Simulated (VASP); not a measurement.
Input:

```yaml
crystal:
  lattice:
    - [0.00000, 3.49974, 3.49974]
    - [3.49974, 0.00000, 3.49974]
    - [3.49974, 3.49974, 0.00000]
  atoms:
    - { symbol: Sr, position: [0.99597, 0.01122, 0.00241] }
    - { symbol: Cl, position: [0.74897, 0.74840, 0.74851] }
    - { symbol: Cl, position: [0.25506, 0.24038, 0.24908] }
```

Level of theory: PBE GGA, VASP's PBE PAW potentials (set 64) (plane waves; VASP). Numerical set-up: 300 eV cut-off, 6×6×6 Γ-centred mesh, Gaussian smearing of 0.010 eV, potentials Sr_sv Cl.

Estimate the energy per atom (σ→0), largest force.

```yaml
energy per atom (σ→0): -4.258 eV/atom
largest_force: 0.00786 Ry/bohr
```

The structure comes from a computed database's SrCl2 entry; how it stands against other phases isn't given here. The cell was not relaxed at this level, atoms are displaced from their ideal sites.
